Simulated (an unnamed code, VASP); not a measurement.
**Zr (Zr(0001), 6 layers): VASP beside the unnamed code**

Wanted: the spread between two codes on one cell, functional and k mesh. Of the first pair: The structure shown is the start of the unnamed-code relaxation below; VASP solves that cell, so the two are compared at the walk's first step.

Calculated with the unnamed code; plane waves, with VASP 6.6.1 beside it; PBE.

### 1. The structure

The cell holds 6 atoms: 6 Zr. Cell: a = 3.230 Å, b = 3.230 Å, c = 28.863 Å, α = 90.0°, β = 90.0°, γ = 60.0°. Vacuum lies along c.

### 2. The unnamed code: relaxation, PBE

The unnamed code runs on its default PAW (the set named soft_2) files.

The two programs are compared at the cell with which this relaxation starts, whose forces are those of its first step.

Contents of input.yaml:

```yaml
crystal:
  lattice:
    - [3.23, 0.0, 0.0]
    - [1.615, 2.7972620542, 0.0]
    - [0.0, 0.0, 28.863475]
  atoms:
    - { symbol: Zr, position: [0.6666666667, 0.6666666667, 0.2771669038] }
    - { symbol: Zr, position: [0.0, 0.0, 0.3663001423] }
    - { symbol: Zr, position: [0.6666666667, 0.6666666667, 0.4554333808] }
    - { symbol: Zr, position: [0.0, 0.0, 0.5445666192] }
    - { symbol: Zr, position: [0.6666666667, 0.6666666667, 0.6336998577] }
    - { symbol: Zr, position: [0.0, 0.0, 0.7228330962] }
kpoints:
  mp_grid: { grid: [12, 12, 1] }
hamiltonian:
  xc: pbe
scf:
  occupations: { method: fermi_dirac, width: 0.1 }
  convergence: { dr2_threshold: 1.0e-08 }
efield:
  axis: 3
  dipole_correction: true
  ramp_position: 0.97
  ramp_width: 0.04
relax:
  f_tol: 0.01
  constraints: [{ sites: [2, 3] }]
output:
  write_potential: true
  write_density: true
  volumetric_format: npy
```

Started as:

```sh
> dft run input.yaml --threads 2 --pin off --max-ram 4096MiB --backend cpu --events-out ev --progress --plain --runs-dir out
```

Numbers of over 12 decimals in the logs are rounded to 6 here.

The log of the run:

```text
Engine: dft, aarch64-unknown-linux-gnu
Pseudopotentials: kind: paw
Pseudopotential: Zr, paw, valence charge 12, recommended cutoff 420 eV (normal), Zr.paw
Functional definition: PBE
  parameter kappa = 0.804
  parameter beta = 0.066725
  exchange = pbe_x(kappa = kappa, mu = beta*pi^2/3)
  correlation = pbe_c(beta = beta)
Crystal: 6 atoms, lattice volume = 260.786 Å³
Basis set: ecut = 420 eV, 5173 PW (Γ), exchange–correlation on 48×48×400 points (8 copies of the dense FFT grid, shifted against one another)
Bands: 44, of which v1, the nominal top of the filled ones, is band 36 counted from 1 (35 counted from 0)
Symmetry: 6 space group operations
k-points: 19 of 144 (time reversal used)
Non-local potential: Zr, projectors of the file, l = 0: 3, l = 1: 2, l = 2: 2, l = 3: 2
PAW form: soft (Blöchl's): semilocal exchange-correlation on the pseudo side does not see the compensation charge
PAW one-centre angular grid: Zr, 590 points (default); XC on 64 Gauss nodes
Initial density: superposition of atomic densities (neutral atoms: chi_scale 0, normalization atom), corrected by the library's trained network
Initial wavefunctions: pseudopotential atomic-orbital guess
Functional: x = pbe(κ = 0.804, μ = 0.219515), c = pbe(β = 0.066725)
SCF iter   1: F=—  HF=-25101.279297 eV  |F-HF|=—  |Δ(HF+E_count)|=         —  Δρ=5.10e-3  dr2=2.10e0  ethr=1.77e-3  p=-0.002 e·Å  D=-1.09e-3 V/Å  ΔV_dip=0.03 eV  dr2_dipole=2.27e-2  V_vac-E_F(+/−)=4.17/4.14 eV  ⟨swp⟩=8.4  Hψ=3717  notcnv=0
efield: sawtooth ramp at fractional position 0.9700 (set: `efield.ramp_position`, or a place that a band, a saddle search or an elastic batch's reference lends), width 0.0400; the density the first Hamiltonian is built on has a dipole p = -0.002 e·Å; the dipole correction subtracts the counter field D = -1.09e-3 V/Å, which shifts the + side's vacuum level by +0.03 eV against the − side's; the planar-averaged density in the ramp window peaks in size at 6.8e-5 e/Å³
preconditioner: auto → LDOS  [metal: Δε(μ)=0.023 eV  Ē_g=2.398 eV  σ=0.100 eV  W_gap=0.06  n_scr=20 (ndim 8)  ℏωp=11.3 eV  f_vac=0.405  D(μ)=9.29/eV (n_scr^D=88)  β→1.0]
SCF iter   2: F=—  HF=-25101.261154 eV  |F-HF|=—  |Δ(HF+E_count)|=   1.81e-2  Δρ=1.03e-3  dr2=6.47e-3  ethr=1.77e-3  p=-0.000 e·Å  D=-4.70e-5 V/Å  ΔV_dip=0.00 eV  dr2_dipole=2.20e-5  V_vac-E_F(+/−)=4.16/4.15 eV  ⟨swp⟩=1.0  Hψ=988  notcnv=0
SCF iter   3: F=—  HF=-25101.261956 eV  |F-HF|=—  |Δ(HF+E_count)|=   8.01e-4  Δρ=3.87e-4  dr2=1.86e-3  ethr=8.98e-6  p=-0.000 e·Å  D=-3.15e-5 V/Å  ΔV_dip=0.00 eV  dr2_dipole=7.39e-7  V_vac-E_F(+/−)=4.18/4.18 eV  ⟨swp⟩=2.2  Hψ=1409  notcnv=0
SCF iter   4: F=—  HF=-25101.261920 eV  |F-HF|=—  |Δ(HF+E_count)|=   3.61e-5  Δρ=1.38e-4  dr2=1.59e-4  ethr=2.59e-6  p=-0.000 e·Å  D=-1.28e-5 V/Å  ΔV_dip=0.00 eV  dr2_dipole=6.80e-8  V_vac-E_F(+/−)=4.19/4.19 eV  ⟨swp⟩=2.2  Hψ=1438  notcnv=0
SCF iter   5: F=—  HF=-25101.261929 eV  |F-HF|=—  |Δ(HF+E_count)|=   9.24e-6  Δρ=4.72e-5  dr2=8.97e-6  ethr=2.21e-7  p=-0.000 e·Å  D=-5.90e-6 V/Å  ΔV_dip=0.00 eV  dr2_dipole=1.05e-8  V_vac-E_F(+/−)=4.19/4.19 eV  ⟨swp⟩=2.3  Hψ=1427  notcnv=0
SCF iter   6: F=—  HF=-25101.261587 eV  |F-HF|=—  |Δ(HF+E_count)|=   3.42e-4  Δρ=1.78e-5  dr2=2.71e-6  ethr=1.25e-8  p=-0.000 e·Å  D=-1.33e-6 V/Å  ΔV_dip=0.00 eV  dr2_dipole=5.30e-10  V_vac-E_F(+/−)=4.19/4.19 eV  ⟨swp⟩=2.5  Hψ=1455  notcnv=0
SCF iter   7: F=—  HF=-25101.261588 eV  |F-HF|=—  |Δ(HF+E_count)|=   4.61e-7  Δρ=5.59e-6  dr2=1.63e-7  ethr=3.77e-9  p=0.000 e·Å  D=5.17e-7 V/Å  ΔV_dip=-0.00 eV  dr2_dipole=4.58e-13  V_vac-E_F(+/−)=4.19/4.19 eV  ⟨swp⟩=2.1  Hψ=1194  notcnv=0
SCF iter   8: F=—  HF=-25101.261588 eV  |F-HF|=—  |Δ(HF+E_count)|=   5.63e-8  Δρ=1.80e-6  dr2=1.92e-8  ethr=2.26e-10  p=0.000 e·Å  D=1.49e-6 V/Å  ΔV_dip=-0.00 eV  dr2_dipole=3.04e-11  V_vac-E_F(+/−)=4.19/4.19 eV  ⟨swp⟩=2.7  Hψ=1553  notcnv=0
SCF iter   9: F=-25101.261588 eV  HF=-25101.261588 eV  |F-HF|=3.17e-9  |Δ(HF+E_count)|=   1.28e-8  Δρ=6.93e-7  dr2=5.63e-9  ethr=1.39e-11  p=0.000 e·Å  D=1.84e-6 V/Å  ΔV_dip=-0.00 eV  dr2_dipole=1.63e-12  V_vac-E_F(+/−)=4.19/4.19 eV  ⟨swp⟩=9.5  Hψ=6020  notcnv=0
SCF 1 converged in 9 iterations: F = -25101.261588 eV  dr2 = 5.63e-9
  greatest PAW one-centre occupation: 0.996 electrons in one spin orbital (limit 2), on the Zr atom at site 0 (counted from 0), in its partial waves of l = 0
relax step   1: F+E_penalty+E_count = -25101.26158773 eV  Δ(F+E_penalty+E_count) = +0.000e0 eV  max|allowed force component| = 5.389e-1 eV/Å  Δτ_max = 0.0000 Å  (9 SCF iters, accepted)
[...]
relax step   3: F+E_penalty+E_count = -25101.33152565 eV  Δ(F+E_penalty+E_count) = -3.696e-2 eV  max|allowed force component| = 5.989e-2 eV/Å  Δτ_max = 0.0750 Å  (9 SCF iters, accepted)
[...]
relax step   4: F+E_penalty+E_count = -25101.33236429 eV  Δ(F+E_penalty+E_count) = -8.386e-4 eV  max|allowed force component| = 2.801e-3 eV/Å  Δτ_max = 0.0113 Å  (7 SCF iters, accepted)
NSCF: frozen V_eff on 19 k-points
the band table was solved once a step of the walk had ended and its energy, with any forces and stress, was formed, with the checks that follow a solve (3566 applications of the Hamiltonian). They found nothing against the state; the energy, forces and stress were not computed again (output.eigenvalues in the input reference)
WARN: The output density's exchange-correlation potential varies sharply where the density is thin. Do not read a vacuum level from v_tot or v_xc, or from such a field of the output density. On a cell that repeats whose density bears no net charge and no dipole along the vacuum's axis use v_es (v_loc + v_h of the components); under efield.dipole_correction with no amplitude use v_es + v_field, which holds any externa [...]
SCF converged after 7 iterations
Free energy (F): -25101.332364 eV
Harris-Foulkes:  -25101.332364 eV  (|F-HF|=1.47e-9)
Internal energy: -25101.064847 eV  (E = F + TS)
E sigma→0 (E₀):  -25101.198606 eV
Entropy (-TS):   -0.267517 eV (-44.586 meV/atom)
Fermi energy:    5.654121 eV
Dipole field:    D = 0.000002 V/Å  (p = 0.000002 e·Å, saw-weighted, corrected)
Work function:   Φ+ = 4.1721 eV   Φ− = 4.1722 eV
Levels:          The Fermi level and band energies are counted from a zero that moves with the ramp; work functions are not
--- Per-component energies (eV) ---
  E_band       = -1180.292602
  E_kinetic    = 1992.752714
  E_local      = -59366.729773  (includes V_loc(G=0)·N_el)
  E_nonlocal   = 484.910443
  E_hartree    = 28666.606246
  E_xc         = -966.310331
  E_vxc        = -1140.682528  (∫ρ·V_xc dr)
  E_paw        = -17725.048360  (= ΣΔE_a)
  E_vpaw       = -483.769673  (= ΣTr[D̂ρ^β])
  E_aug_tail   = 0.000147  (compensation charges beyond the density's cutoff)
  E_efield     = 0.000000  (sawtooth field / dipole correction)
  E_vefield    = -0.000034  (∫n·V_field dr)
  E_ewald      = 21812.754067
  E_smearing   = -0.267517  (= −TS)
  E_closure    = 0.000000  (closes the sum)
  Σ components = -25101.332364   (vs F -25101.332364, Δ=0.00e0)
--- Forces (eV/Å), atoms counted from 1 ---
  atom   1  Zr    -0.00000000    -0.00000000    -0.00154885
  atom   2  Zr     0.00000000     0.00000000     0.00280056
  atom   3  Zr     0.00000000    -0.00000000    -0.05122463
  atom   4  Zr     0.00000000     0.00000000     0.05122354
  atom   5  Zr     0.00000000    -0.00000000    -0.00279979
  atom   6  Zr     0.00000000     0.00000000     0.00154937
  max |Σ_I F_I| component: 1.98e-7 eV/Å
--- Band table (eV; the first three rows and the last of 19) ---
  k-point 0: bands = [... 32 lower, 6.0661, 6.0677, 6.3921, 6.3921, 6.3928, 6.3928, 6.4391, 6.4920, ... 4 higher]
  k-point 1: bands = [... 32 lower, 5.8691, 5.8959, 6.0363, 6.2153, 6.2551, 6.5030, 6.5226, 6.5471, ... 4 higher]
  k-point 2: bands = [... 32 lower, 5.3792, 5.4722, 5.6231, 5.8220, 5.8424, 6.1072, 6.3988, 6.4670, ... 4 higher]
  k-point 18: bands = [... 32 lower, 4.5900, 4.8245, 4.8245, 5.6765, 5.6765, 5.7809, 5.7886, 5.8002, ... 4 higher]
--- Relaxed structure (4 steps of the walk, 4 accepted, 0 SCFs on fresh bases) ---
  F+E_penalty+E_count = -25101.33236429 eV   max|allowed force component| = 2.801e-3 eV/Å
  atoms:
    - { symbol: Zr, position: [0.666667, 0.666667, 0.279629] }
    - { symbol: Zr, position: [4.312447834668748e-19, -8.624895669337483e-19, 0.364041] }
    - { symbol: Zr, position: [0.666667, 0.666667, 0.455433] }
    - { symbol: Zr, position: [0.0, 0.0, 0.544567] }
    - { symbol: Zr, position: [0.666667, 0.666667, 0.635958] }
    - { symbol: Zr, position: [4.700651557207455e-19, -9.40130311441493e-19, 0.720371] }
```

The job ended after 35 s (2 threads of Arm Neoverse V2, shared host; peak memory 0.53 GiB).

The column dr2 measures how far the density is from self-consistency, as an energy; F and HF (Harris–Foulkes) agree once it is small.

### 3. VASP: single point, PBE, start cell, pair 1

The same cell, functional, mesh and smearing now go to VASP, with its own data sets.

Lines of VASP's logs that name or quote its potential files are left out.

Contents of INCAR:

```
SYSTEM = Zr
PREC = Accurate
ENCUT = 400
EDIFF = 1E-06
NELM = 120
ISMEAR = -1
SIGMA = 0.1
LREAL = .FALSE.
ALGO = Normal
GGA = PE
NBANDS = 44
LASPH = .TRUE.
LORBIT = 11
LWAVE = .FALSE.
LCHARG = .FALSE.
ISIF = 2
LDIPOL = .TRUE.
IDIPOL = 3
DIPOL = 0.5 0.5 0.5
LVHAR = .TRUE.
GGA_COMPAT = .FALSE.
NELMDL = -8
KPAR = 2
```

Contents of POSCAR:

```
Zr
1.0
    3.2300000000      0.0000000000      0.0000000000
    1.6150000000      2.7972620542      0.0000000000
    0.0000000000      0.0000000000     28.8634750000
Zr
6
Direct
    0.6666667987      0.6666666006      0.2771669038
    0.0000001321      0.9999999340      0.3663001423
    0.6666667987      0.6666666006      0.4554333808
    0.0000001321      0.9999999340      0.5445666192
    0.6666667987      0.6666666006      0.6336998577
    0.0000001321      0.9999999340      0.7228330962
```

Contents of KPOINTS:

```
Automatic mesh
0
Gamma
12 12 1
0 0 0
```

PAW data sets: Zr_sv (PBE family, release 64).

Started as:

```sh
> mpirun -np 2 vasp_std
```

The log of the run:

```text
[banner, memory and clock lines left out]
running    2 mpi-ranks, on    1 nodes
 distrk:  each k-point on    1 cores,    2 groups
 distr:  one band on    1 cores,    1 groups

 POSCAR found type information on POSCAR Zr
 POSCAR found :  1 types and       6 ions
 LDA part: xc-table for (Slater+PW92), standard interpolation
 POSCAR, INCAR and KPOINTS ok, starting setup
 FFT: planning ... GRIDC
 FFT: planning ... GRID_SOFT
 FFT: planning ... GRID
 WAVECAR not read
 entering main loop
       N       E                     dE             d eps       ncg     rms          rms(c)
DAV:   1     0.634225518945E+03    0.63423E+03   -0.34821E+04  2072   0.125E+03
DAV:   2     0.146200762062E+02   -0.61961E+03   -0.60903E+03  1912   0.407E+02
DAV:   3    -0.443461178542E+02   -0.58966E+02   -0.57695E+02  2720   0.788E+01
DAV:   4    -0.526713002782E+02   -0.83252E+01   -0.82477E+01  2768   0.298E+01
DAV:   5    -0.535507556797E+02   -0.87946E+00   -0.87690E+00  2552   0.756E+00
DAV:   6    -0.535677951926E+02   -0.17040E-01   -0.16858E-01  2600   0.134E+00
DAV:   7    -0.535688375101E+02   -0.10423E-02   -0.10342E-02  2416   0.253E-01
DAV:   8    -0.535689033673E+02   -0.65857E-04   -0.65483E-04  2096   0.564E-02    0.245E+01
DAV:   9    -0.875012878593E+02   -0.33932E+02   -0.25140E+02  2516   0.441E+01    0.247E+01
DAV:  10    -0.601701357804E+02    0.27331E+02   -0.58808E+02  2336   0.317E+01    0.157E+01
DAV:  11    -0.506309672864E+02    0.95392E+01   -0.80736E+01  2328   0.199E+01    0.815E+00
DAV:  12    -0.495148588891E+02    0.11161E+01   -0.13917E+01  2292   0.792E+00    0.496E+00
DAV:  13    -0.496134694873E+02   -0.98611E-01   -0.16623E+00  2404   0.266E+00    0.454E+00
DAV:  14    -0.496281399199E+02   -0.14670E-01   -0.91318E-02  2624   0.618E-01    0.451E+00
[...]
DAV:  28    -0.493768276486E+02   -0.97113E-05   -0.23096E-05  1896   0.149E-02    0.126E-02
DAV:  29    -0.493768349937E+02   -0.73451E-05   -0.61991E-05  1988   0.245E-02    0.132E-02
DAV:  30    -0.493768430583E+02   -0.80646E-05   -0.16135E-05  1608   0.127E-02    0.561E-03
DAV:  31    -0.493768549963E+02   -0.11938E-04   -0.12823E-06  1248   0.430E-03    0.577E-03
DAV:  32    -0.493768601214E+02   -0.51251E-05   -0.48737E-06  1668   0.697E-03    0.168E-03
DAV:  33    -0.493768630723E+02   -0.29509E-05   -0.81752E-07  1064   0.365E-03    0.362E-03
DAV:  34    -0.493768643620E+02   -0.12896E-05   -0.55515E-07  1024   0.240E-03    0.145E-03
DAV:  35    -0.493768650217E+02   -0.65971E-06   -0.45677E-07   988   0.221E-03
   1 F= -.49376865E+02 E0= -.49228422E+02  d E =-.296887E+00
```

(Continued in part 2 of 2.)

[Lines on the potential files, build, host, timing and source positions are cut from VASP's logs without a mark.]

[Logs are printed without paths, hosts, clocks, repeated set-up lines and the standing remarks that a program may print on its own settings, such as how far it seeks lower states.]

[Hosts, paths, dates, database ids (printed as entryN), source tags and the programs' standing remarks are cut or masked in the printed files.]

[VASP runs that did not converge can be left out without a line of their own.]
